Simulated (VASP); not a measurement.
OSZICAR of a VASP run on Au16HO:

**OSZICAR**
```
       N       E                     dE             d eps       ncg     rms          rms(c)
DAV:   1    -0.580667186234E+02   -0.58067E+02   -0.35827E-02  2923   0.899E-01    0.312E-01
DAV:   2    -0.581222117572E+02   -0.55493E-01   -0.72999E-01  2954   0.408E+00    0.124E+00
DAV:   3    -0.580618231366E+02    0.60389E-01   -0.42364E-01  3094   0.308E+00    0.517E-02
DAV:   4    -0.580621653779E+02   -0.34224E-03   -0.18695E-03  2130   0.118E-01    0.175E-02
DAV:   5    -0.580621740874E+02   -0.87095E-05   -0.55117E-05  2309   0.301E-02    0.787E-03
DAV:   6    -0.580621754575E+02   -0.13700E-05   -0.54295E-06  1660   0.937E-03    0.499E-03
DAV:   7    -0.580621764712E+02   -0.10138E-05   -0.83972E-07  1286   0.287E-03    0.385E-03
DAV:   8    -0.580621775049E+02   -0.10337E-05   -0.41857E-07  1259   0.259E-03    0.138E-03
DAV:   9    -0.580621779685E+02   -0.46362E-06   -0.32574E-07  1264   0.264E-03
   1 F= -.58062178E+02 E0= -.58060089E+02  d E =-.626737E-02
```

Q: Which electronic solver shows in the log?

A: It is blocked Davidson (ALGO = Normal, or the opening steps of other solvers). The INCAR had ALGO = Normal.

Q: Can the final energy be trusted as converged?

A: Self-consistency was reached. It stopped with EDIFF = 1E-6, NELM = 100 (PBE GGA, plane waves, VASP's PBE PAW potentials (set 64)). This is a single-point run at fixed atoms, not a relaxation: forces of up to 0.6 eV/Å remain, so the energy is not that of the relaxed structure.

The cell is a thin slab with vacuum, built from Au (fcc): (111) face, OH adsorbed.
